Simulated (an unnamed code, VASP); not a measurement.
# Si23C169 (generalised stacking fault on (111) (shuffle set) of a C-Si solid solution): VASP beside the unnamed code

Aim: how closely do two programs agree when they are given the same cell, functional and k mesh? The cell is taken from a series of runs on this material, whose earlier steps may have relaxed, scaled, displaced or heated it; both programs get it as it stands.

Program: the unnamed code. Level of theory: plane waves, with VASP 6.6.1 beside it; PBE. Results are calculated unless marked as measured.

## (1) Set-up

The cell holds 192 atoms: 169 C and 23 Si. Its edges and angles: a = 4.642 Å, b = 10.719 Å, c = 26.483 Å, α = 90.0°, β = 87.5°, γ = 90.0°. As first built, before any earlier steps moved the atoms or strained the cell (in the runner's words): diamond-structure C (a = 3.7899 A), cell with z along [111], 1 x 4 x 4 periods; the third cell vector is tilted by 0.250 of 1/2[11-2] and lengthened by 0.2 A, so the cell holds one fault (shuffle set); displaced by a Gaussian of 0.01 A; 23 of 192 C sites given to Si at random (lattice constant by Vegard's rule between C and Si). The structure's axis is c.

## (2) VASP: single point, PBE

With cell and atoms fixed, the geometry can't cause a difference; cores, projectors, grids and the points listed under the comparison can.

Lines of VASP's logs that name or quote its potential files are left out.

INCAR reads:

```
SYSTEM = Si23C169
PREC = Accurate
ENCUT = 600
EDIFF = 1E-06
NELM = 120
ISMEAR = 0
SIGMA = 0.025
LREAL = Auto
ALGO = Normal
GGA = PE
NBANDS = 518
LORBIT = 11
LWAVE = .FALSE.
LCHARG = .FALSE.
ISIF = 2
LASPH = .TRUE.
GGA_COMPAT = .FALSE.
```

POSCAR reads:

```
Si23C169
1.0
    4.6416610000      0.0000000000      0.0000000000
    0.0000000000     10.7194560000      0.0000000000
    1.1604150000      0.0000000000     26.4571970000
C Si
169 23
Direct
    0.2584620000      0.1262780000      0.9616680000
    0.8218520000      0.1248570000      0.0512700000
    0.8042070000      0.1236450000      0.1134080000
    0.7608420000      0.0008950000      0.9609070000
    0.9921860000      0.0009920000      0.0310440000
    0.3071510000      0.9993100000      0.1135950000
    0.6325750000      0.0000050000      0.1341310000
    0.6183730000      0.9988430000      0.1960800000
    0.2593130000      0.3753010000      0.9607700000
    0.8178230000      0.3753550000      0.0515580000
    0.8064080000      0.3752320000      0.1140860000
    0.7609130000      0.2493010000      0.9614460000
    0.9932720000      0.2484880000      0.0311420000
    0.3190600000      0.2498390000      0.0515410000
    0.3043970000      0.2494820000      0.1137710000
    0.6328770000      0.2493000000      0.1341790000
    0.6187600000      0.2523220000      0.1960940000
    0.1320900000      0.1249570000      0.1339880000
    0.1183720000      0.1255230000      0.1971490000
    0.4464370000      0.1242130000      0.2165030000
    0.4317130000      0.1255620000      0.2793580000
    0.7574170000      0.1260140000      0.2996090000
    0.7422960000      0.1225940000      0.3614600000
    0.9450620000      0.0001320000      0.2164190000
    0.2548890000      0.9992870000      0.2995950000
    0.5706360000      0.9994560000      0.3823400000
    0.5533970000      0.0009270000      0.4438550000
    0.4942490000      0.6250710000      0.0305420000
    0.8157810000      0.6242220000      0.0513820000
    0.8081450000      0.6259850000      0.1137710000
[... 156 atom lines left out ...]
    0.2393480000      0.7492250000      0.3621450000
    0.9285050000      0.1247980000      0.9412630000
    0.3061890000      0.8757240000      0.7751600000
    0.8211180000      0.7495430000      0.7134710000
    0.1194370000      0.7514670000      0.8577090000
    0.9478510000      0.8758320000      0.8788830000
```

KPOINTS reads:

```
Automatic mesh
0
Gamma
3 1 1
0 0 0
```

PAW data sets: C and Si (PBE family, release 64).

Launch:

```bash
$ export OMP_NUM_THREADS=3
$ mpirun -np 1 vasp_std
```

The program printed:

```text
[banner, memory and clock lines left out]
running    1 mpi-ranks, on    1 nodes
[...]
Offloading initialized ...    1 GPUs detected
[...]
LDA part: xc-table for (Slater+PW92), standard interpolation
 POSCAR, INCAR and KPOINTS ok, starting setup
[...]
entering main loop
       N       E                     dE             d eps       ncg     rms          rms(c)
DAV:   1     0.280218751972E+04    0.28022E+04   -0.42869E+05  2072   0.160E+03
DAV:   2    -0.128676917417E+04   -0.40890E+04   -0.38482E+04  2476   0.287E+02
DAV:   3    -0.156222898361E+04   -0.27546E+03   -0.27039E+03  2576   0.670E+01
DAV:   4    -0.156943641411E+04   -0.72074E+01   -0.71691E+01  2608   0.109E+01
[...]
DAV:  17    -0.148796188981E+04   -0.47150E-05   -0.15375E-04  2608   0.208E-02    0.225E-02
DAV:  18    -0.148796188606E+04    0.37588E-05   -0.34248E-05  2584   0.116E-02    0.757E-03
DAV:  19    -0.148796188588E+04    0.17775E-06   -0.91843E-06  2552   0.599E-03
   1 F= -.14879619E+04 E0= -.14879584E+04  d E =-.692301E-02
```

From OUTCAR (step 2):

```text
  FREE ENERGIE OF THE ION-ELECTRON SYSTEM (eV)
  ---------------------------------------------------
  free  energy   TOTEN  =     -1487.9618858775 eV

  energy  without entropy=    -1487.9549628644  energy(sigma->0) =    -1487.95842437
```

The run ends at a pressure of 18.57 GPa, with forces up to 28 eV/Å.

## (3) the unnamed code: single point, PBE

The unnamed code runs on its PAW soft_1 files.

The same cell, functional, mesh and smearing now go to the unnamed code, which takes its cutoff from its data sets.

input.yaml reads:

```yaml
crystal:
  lattice:
    - [4.6416605880869835, 0.0, 0.0]
    - [0.0, 10.719455960075585, 0.0]
    - [1.1604151470217459, 0.0, 26.45719742242115]
  atoms:
    - { symbol: C, position: [0.2584619850221265, 0.12627766628651177, 0.9616677316054358] }
    - { symbol: Si, position: [0.49379787033043304, 0.1236533154687791, 0.031502432375706574] }
    - { symbol: C, position: [0.8218519026477992, 0.1248573347610827, 0.05126962255162751] }
    - { symbol: C, position: [0.8042074862417266, 0.12364464302024686, 0.11340828803726467] }
    - { symbol: C, position: [0.7608423546676863, 0.0008952714357096536, 0.960906782104271] }
    - { symbol: C, position: [0.9921864824445034, 0.0009924930362426513, 0.031043754793876895] }
    - { symbol: Si, position: [0.32460496063812216, 0.00040367141131298885, 0.0508610868254408] }
    - { symbol: C, position: [0.30715142115386174, 0.9993102339158253, 0.11359495501743125] }
    - { symbol: C, position: [0.6325752081513524, 5.223967742547224e-06, 0.13413070228308946] }
    - { symbol: C, position: [0.618372869571231, 0.9988425050392865, 0.19608044221775706] }
    - { symbol: C, position: [0.25931309791256907, 0.37530095887626413, 0.9607701918009859] }
    - { symbol: Si, position: [0.49321205991979034, 0.37466565491590287, 0.030968496000011645] }
    - { symbol: C, position: [0.8178228789107664, 0.3753554477771069, 0.051557592239463136] }
    - { symbol: C, position: [0.8064079150411019, 0.37523228660903757, 0.11408596747408267] }
    - { symbol: C, position: [0.7609134853590392, 0.2493006151214513, 0.9614458640756549] }
    - { symbol: C, position: [0.9932717609926786, 0.2484882840267419, 0.031141832641076825] }
    - { symbol: C, position: [0.31906012233676534, 0.24983932130455103, 0.05154086765019718] }
    - { symbol: C, position: [0.3043966669091864, 0.24948231920384475, 0.11377051707312962] }
    - { symbol: C, position: [0.6328767187884559, 0.24930022207417904, 0.1341794909351512] }
    - { symbol: C, position: [0.6187595913569617, 0.2523219345536835, 0.19609400822696277] }
    - { symbol: C, position: [0.13209033450424817, 0.12495721437924211, 0.13398790259058796] }
    - { symbol: C, position: [0.1183724975614828, 0.12552316498352437, 0.1971487961714008] }
    - { symbol: C, position: [0.4464369087447206, 0.12421320710230248, 0.21650271954746064] }
    - { symbol: C, position: [0.4317129096578536, 0.12556207168527705, 0.27935777181094745] }
    - { symbol: C, position: [0.7574165035655348, 0.12601401051129363, 0.29960922295867026] }
    - { symbol: C, position: [0.7422959357810097, 0.12259372042975378, 0.36145963500320033] }
    - { symbol: C, position: [0.9450623306479791, 0.00013244337478579958, 0.21641899297262762] }
    - { symbol: Si, position: [0.9329299303452596, 0.99994132157356, 0.2792498393852707] }
    - { symbol: C, position: [0.2548890047988213, 0.9992874948608333, 0.29959503802427245] }
    - { symbol: Si, position: [0.24023446300230988, 0.9984186306960193, 0.3623433869110437] }
    - { symbol: C, position: [0.5706361213372474, 0.9994555967938274, 0.3823402056510453] }
    - { symbol: C, position: [0.5533972440232214, 0.0009270691522389372, 0.4438547527037263] }
    - { symbol: Si, position: [0.25766603676753286, 0.624617145421964, 0.9617548072985969] }
    - { symbol: C, position: [0.4942491133965487, 0.6250714123096389, 0.030541831298334272] }
    - { symbol: C, position: [0.8157807542471791, 0.6242216371715392, 0.051381590254667826] }
    - { symbol: C, position: [0.8081448756720032, 0.6259852398220295, 0.1137711180538099] }
    - { symbol: Si, position: [0.7591473325765589, 0.49898813616010945, 0.9618971728684497] }
    - { symbol: C, position: [0.9931642366383996, 0.49951154808511694, 0.030571849210886168] }
    - { symbol: C, position: [0.31919965907103204, 0.49940430298823824, 0.05220668602532607] }
    - { symbol: C, position: [0.3058194657573262, 0.49962878088147716, 0.11362443555583748] }
    - { symbol: C, position: [0.6336946292325223, 0.5004519998686657, 0.13465065052075723] }
    - { symbol: C, position: [0.6196850995198044, 0.49923960503602755, 0.19642469278269237] }
    - { symbol: C, position: [0.1321229272406509, 0.3746072145331692, 0.1341511094548109] }
    - { symbol: C, position: [0.11731456948526271, 0.3753458071626103, 0.19626054855068994] }
    - { symbol: C, position: [0.4476702434420247, 0.3757550848783232, 0.2174758868351295] }
    - { symbol: Si, position: [0.43133041481698975, 0.3753327641968913, 0.27917695378710344] }
    - { symbol: C, position: [0.7559883838444629, 0.37604694736057664, 0.3000690442349455] }
    - { symbol: C, position: [0.7422507961918431, 0.3737958387308833, 0.36207616498009226] }
    - { symbol: C, position: [0.9474043773521567, 0.24976873326749957, 0.21705461500173465] }
    - { symbol: Si, position: [0.9265050081342496, 0.2502324989812909, 0.2798592057822466] }
    - { symbol: Si, position: [0.2600631743598146, 0.2502084609565396, 0.30027050727931487] }
[... 38 lines left out ...]
    - { symbol: C, position: [0.06642959294387478, 0.37458839486135437, 0.3824374662997123] }
    - { symbol: C, position: [0.05535230297447935, 0.3760697223016332, 0.4431707491100104] }
    - { symbol: C, position: [0.38412232253703404, 0.37571943416092324, 0.46499341675093214] }
    - { symbol: C, position: [0.3667303556243281, 0.3731623142196026, 0.527657491494784] }
    - { symbol: C, position: [0.6972963368945784, 0.3760523767848983, 0.5480697788184793] }
    - { symbol: Si, position: [0.6774562210092432, 0.3750802398967782, 0.6096323383251855] }
    - { symbol: C, position: [0.8864016042899496, 0.24994669858342192, 0.4651812872118521] }
    - { symbol: C, position: [0.870221084569596, 0.24976181021643604, 0.5277667995460082] }
    - { symbol: C, position: [0.19450829745966686, 0.2513872207909203, 0.5479256740404302] }
    - { symbol: C, position: [0.17874206789824348, 0.25029783870329325, 0.6104531027166471] }
    - { symbol: C, position: [0.5054178144027547, 0.24901382839273137, 0.6304085678341755] }
    - { symbol: C, position: [0.49227140706183065, 0.25136207740314603, 0.6929679607583815] }
    - { symbol: C, position: [0.007964799163093925, 0.12469965138210795, 0.6296284384057449] }
    - { symbol: C, position: [0.9928581691932123, 0.12514948597422154, 0.6928099336713577] }
    - { symbol: C, position: [0.3250183999931004, 0.12457001961426308, 0.71376734041009] }
    - { symbol: C, position: [0.3079715695040349, 0.1241331630134005, 0.7746829742617596] }
    - { symbol: C, position: [0.6332890179873486, 0.12473498988778443, 0.7959954301709574] }
    - { symbol: C, position: [0.6202849453795447, 0.12533843354543286, 0.8579347060331098] }
    - { symbol: C, position: [0.8178785279082138, 0.0010948227560546443, 0.7133131216641128] }
    - { symbol: C, position: [0.800208481556328, 0.9984269057602589, 0.7752047824025052] }
    - { symbol: Si, position: [0.13663999745396382, 0.00013260334750631126, 0.7955590502904136] }
    - { symbol: C, position: [0.12110827666508417, 0.9996936043216011, 0.8583276013647675] }
    - { symbol: C, position: [0.44710340409029964, 0.0003161333113800703, 0.8792623783812806] }
    - { symbol: C, position: [0.43301400909454535, 0.9993677175721435, 0.9402524733134936] }
    - { symbol: Si, position: [0.13037296374614046, 0.8751807501092221, 0.1344764983152054] }
    - { symbol: Si, position: [0.11615094581959211, 0.8746007486908479, 0.19634147954749478] }
    - { symbol: C, position: [0.44802558799718717, 0.8752627600873473, 0.21732306065967996] }
    - { symbol: C, position: [0.4282992637702421, 0.874234336739173, 0.2788653392125214] }
    - { symbol: C, position: [0.7589714566371532, 0.8734273443042888, 0.2999120612546032] }
    - { symbol: C, position: [0.7412641983641354, 0.8772627562752802, 0.3615159352600051] }
    - { symbol: C, position: [0.9462101373219014, 0.7490499923366266, 0.21670515810698557] }
    - { symbol: C, position: [0.9285233658374898, 0.7512614989421219, 0.27916542958315016] }
    - { symbol: C, position: [0.25947556791667686, 0.7500321843171395, 0.2995325388098877] }
    - { symbol: Si, position: [0.239347695069394, 0.7492250498441386, 0.36214520965114405] }
    - { symbol: C, position: [0.5699897815612247, 0.7499081087885413, 0.3833194988243367] }
    - { symbol: C, position: [0.5573356022527121, 0.7470678049879148, 0.44465475875251703] }
    - { symbol: C, position: [0.0738535903678893, 0.6254665003864162, 0.382424432101685] }
    - { symbol: C, position: [0.053421238115957455, 0.6246725021020888, 0.44439507976403536] }
    - { symbol: C, position: [0.3841424366728194, 0.6260220317457983, 0.4652249797200454] }
    - { symbol: C, position: [0.3686938934548055, 0.6248783083931018, 0.5268750868014596] }
    - { symbol: C, position: [0.6979704509721749, 0.6254652046595732, 0.5473957038046035] }
    - { symbol: C, position: [0.6783869137247192, 0.6252475400634501, 0.6105129944152086] }
    - { symbol: C, position: [0.8798848285712354, 0.49986705587719393, 0.46455386182191505] }
    - { symbol: C, position: [0.8689942766957016, 0.5004139308832172, 0.5267611154096131] }
    - { symbol: C, position: [0.19646167081726437, 0.4979851808760172, 0.548612702686549] }
    - { symbol: C, position: [0.17630518810245818, 0.4990229927696043, 0.6097681492761542] }
    - { symbol: C, position: [0.5124856460328394, 0.5004170354638608, 0.630130495280423] }
    - { symbol: C, position: [0.49866162626710964, 0.4989344420096426, 0.6925577296465333] }
    - { symbol: C, position: [0.005600702727089687, 0.37613440851604035, 0.6313487197654226] }
    - { symbol: C, position: [0.9941656503269198, 0.3751378304122492, 0.692534681996428] }
    - { symbol: C, position: [0.32181484807633176, 0.37433231992186483, 0.7132019597184618] }
    - { symbol: C, position: [0.30530140124750255, 0.3752096817992326, 0.775538543085189] }
    - { symbol: C, position: [0.6358942975583878, 0.3747354851255516, 0.7964480628403714] }
    - { symbol: C, position: [0.6186432150121334, 0.37518541444195175, 0.8582886147167827] }
    - { symbol: C, position: [0.8208983961288704, 0.24903162669572715, 0.7131397046316312] }
    - { symbol: C, position: [0.803043998086001, 0.24973445138493044, 0.77535557002166] }
    - { symbol: C, position: [0.13103073345799884, 0.24996794928999103, 0.7963228152058525] }
    - { symbol: C, position: [0.11689620813235513, 0.25029640105223444, 0.8579816612679136] }
    - { symbol: C, position: [0.4458175197709107, 0.25072213695656814, 0.8785602474622052] }
    - { symbol: C, position: [0.4315915804919121, 0.2502212203371201, 0.9407830658226592] }
    - { symbol: C, position: [0.9493615089448078, 0.12305031042999058, 0.878484362923679] }
    - { symbol: Si, position: [0.9285049619388271, 0.1247981307404937, 0.9412629408883093] }
    - { symbol: C, position: [0.07080023312583959, 0.8761759194282175, 0.38198612316726216] }
    - { symbol: C, position: [0.04974111949052236, 0.8748861843036245, 0.445128472822725] }
    - { symbol: C, position: [0.38342822014215533, 0.8756650059938363, 0.4653993884533484] }
    - { symbol: C, position: [0.3670425599430129, 0.8752037699377296, 0.5277553284336199] }
    - { symbol: C, position: [0.6953591578378804, 0.8757483587671311, 0.5473993059651968] }
    - { symbol: C, position: [0.6804276165321407, 0.8757258880344165, 0.609776800948785] }
    - { symbol: C, position: [0.8827464076940419, 0.7484525295148619, 0.4654242813696313] }
    - { symbol: C, position: [0.866601032536435, 0.7492224956785302, 0.5268152265701754] }
    - { symbol: C, position: [0.19692846573560868, 0.7521940429366227, 0.5476878430674182] }
    - { symbol: C, position: [0.18207102854121252, 0.7493177688716053, 0.6100792467396365] }
    - { symbol: C, position: [0.5106359795460771, 0.749937461249881, 0.6302923325552351] }
    - { symbol: C, position: [0.4921659158177267, 0.7505177928475657, 0.6926213330757459] }
    - { symbol: C, position: [0.008075130842478013, 0.6243401352958949, 0.6306641238314781] }
    - { symbol: C, position: [0.9900440608350592, 0.6249445100048202, 0.6929539117321427] }
    - { symbol: C, position: [0.31856344645670265, 0.6252091942742799, 0.7139859558902131] }
    - { symbol: C, position: [0.30678468025432104, 0.6254734911745994, 0.7748513761965671] }
    - { symbol: C, position: [0.6318607365265396, 0.6254515710851201, 0.7965532484347677] }
    - { symbol: C, position: [0.6191198665569013, 0.6251822969656611, 0.8571723393540223] }
    - { symbol: C, position: [0.8206577913942356, 0.499641418807486, 0.7129514560453283] }
    - { symbol: C, position: [0.8039118117909287, 0.4998746080884592, 0.775296188039067] }
    - { symbol: C, position: [0.1305021083259092, 0.49889513563714827, 0.7960921590261637] }
    - { symbol: C, position: [0.11650838253442276, 0.49961421185087157, 0.8578099275042302] }
    - { symbol: C, position: [0.4485447192374483, 0.49986020529255326, 0.8791248042516755] }
    - { symbol: C, position: [0.43392067236767445, 0.49927712676684144, 0.9407095870616535] }
    - { symbol: C, position: [0.9453289070167162, 0.3751810521736566, 0.8793888037855162] }
    - { symbol: C, position: [0.9312196052350384, 0.37236311385664234, 0.9416734746797871] }
    - { symbol: C, position: [0.010262960166000926, 0.8746813223952871, 0.630714169170503] }
    - { symbol: C, position: [0.9934729264194642, 0.8755235463126217, 0.6926525435809737] }
    - { symbol: C, position: [0.3203835745240924, 0.8733630507517993, 0.7133130251353104] }
    - { symbol: Si, position: [0.30618856285989304, 0.8757241560194805, 0.775159919058937] }
    - { symbol: C, position: [0.636716211027819, 0.8741035393335543, 0.7959800944249621] }
    - { symbol: C, position: [0.6193831466691954, 0.8752905948197336, 0.8577462139308212] }
    - { symbol: Si, position: [0.8211175007249829, 0.749542645289898, 0.7134710155496025] }
    - { symbol: C, position: [0.8063798658223286, 0.7502979311494071, 0.7757615690098804] }
    - { symbol: C, position: [0.13297922138276566, 0.7506967275723402, 0.7956502720769218] }
    - { symbol: Si, position: [0.11943745593216998, 0.7514668960958809, 0.8577085420712517] }
    - { symbol: C, position: [0.4491120359577297, 0.7491837471904695, 0.8784168126709949] }
    - { symbol: C, position: [0.4310862213627989, 0.7501050061735349, 0.9410670162348133] }
    - { symbol: C, position: [0.9484683862924791, 0.6228506074020913, 0.878578803924169] }
    - { symbol: C, position: [0.9317011409444931, 0.6247321159350292, 0.9414246339439595] }
    - { symbol: Si, position: [0.9478511606448302, 0.8758319152467166, 0.8788825478989949] }
    - { symbol: C, position: [0.9328510752395881, 0.8751804475231688, 0.94049678427296] }
kpoints:
  mp_grid:
    grid: [3, 1, 1]
hamiltonian:
  xc: pbe
  pseudopotentials:
    kind: paw
    xc_functional: pbe
    paw:
      folder: "./paw"
scf:
  occupations:
    method: gaussian
    width: 0.025
output:
  forces: true
  stress: true
  eigenvalues: true
```

Launch:

```bash
$ python compare_xc.py
```

This run, without the script's others, took 87 s on 4 threads of Intel Xeon Platinum 8375C at 2.90GHz (Ice Lake), shared host.

## (4) Side by side

Known differences besides the potentials themselves: the unnamed code takes its cutoff from its data sets, VASP runs at 600 eV. Total energies have different zeros and are not compared.

The two programs side by side:

```
      quantity  unnamed  VASP  difference
pressure (GPa)   19.08  18.57       +0.51
```

Forces on 7 of the 192 atoms, those with the largest forces and the largest differences (eV/Å; atoms numbered as in POSCAR):

```
 atom          unnamed x, y, z             VASP x, y, z
Si170  10.113, 21.485, -15.416   9.961, 21.221, -15.307
Si171  -12.659, -21.024, 6.223  -12.519, -20.765, 6.120
Si179   8.237, -17.080, 11.735   8.151, -16.907, 11.603
Si184   -12.026, 19.428, 8.374   -11.896, 19.220, 8.285
Si185    0.575, 0.062, -22.403    0.576, 0.065, -22.156
Si189  11.137, -19.328, -7.478  11.008, -19.122, -7.390
Si191   9.775, -19.714, -6.955   9.662, -19.511, -6.878
```

The forces differ by 37 meV/Å r.m.s., which is 0.8 % of the r.m.s. force of 4.456 eV/Å (both taken over all components).

## (5) Outcome

- r.m.s. force difference (single point, PBE): 0.84 % of the r.m.s. force
- difference in pressure (single point, PBE): 0.51 GPa

**Reading.** The difference in pressure is 0.51 GPa (single point, PBE), within the 1 GPa picked in this series as the mark of a large difference. Such differences can come from data sets, numerical settings and the points named under the comparisons, not from the functional's error against experiment.

[Lines on the potential files, build, host, timing and source positions are cut from VASP's logs without a mark.]

[Logs are printed without paths, hosts, clocks, repeated set-up lines and the standing remarks that a program may print on its own settings, such as how far it seeks lower states.]

[Hosts, paths, dates, database ids (printed as entryN), source tags and the programs' standing remarks are cut or masked in the printed files.]

[VASP runs that did not converge can be left out without a line of their own.]
